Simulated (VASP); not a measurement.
VASP runs on MnSb (NiAs type) share one base input (PBE GGA, plane waves, VASP's PBE PAW potentials (set 64)) and change the settings named in each case.

### KPOINTS
```
kpoints
0
G
  8 8 5
```

File POSCAR:
```
MnSb
1.0
  2.0604710000  -3.6100190000   0.0000000000
  2.0604710000   3.6100190000   0.0000000000
  0.0000000000   0.0000000000   5.9004630000
Mn Sb
2 2
Cartesian
  0.0000000000   0.0000000000   2.9502315000
  0.0000000000   0.0000000000   0.0000000000
  2.0604710000   1.2033420733   1.4751157500
  2.1028590094  -1.2033420733   4.4253472500
```

### INCAR
```
MAGMOM = 2*3.6 2*0.0
SYSTEM = MnSb
LWAVE = F
LREAL = F
GGA = PE
ISPIN = 2   ! spin-polarised
NELM = 100   ! most electronic steps
LORBIT = 10
ENCUT = 400   ! plane-wave cut-off (eV)
LCHARG = F
LASPH = T   ! aspherical one-centre terms
EDIFF = 1E-6   ! SCF stop (eV)
ISIF = 2   ! forces and stress, cell fixed
PREC = Accurate
ISMEAR = 1   ! Methfessel-Paxton
SIGMA = 0.1
ALGO = Normal   ! blocked Davidson
LMAXMIX = 4
```

POTCAR, in this order: Mn_pv Sb (PBE.64 set). Program: vasp_std.

Problem. The input is changed, and against the base run the pressure decreases by 2.83 GPa; the largest force decreases by 0.001 eV/Å; the cell moment hardly moves. Which change was made?
A) GGA = PS
B) IVDW = 13

Solution. B, IVDW = 13

The moments were started parallel, and other spin orders were not tried in this run.

The compound is MnSb in the NiAs type structure. The cell was not relaxed at this level and is slightly strained off hexagonal (γ = 120.57°), and atoms are displaced from their ideal sites.
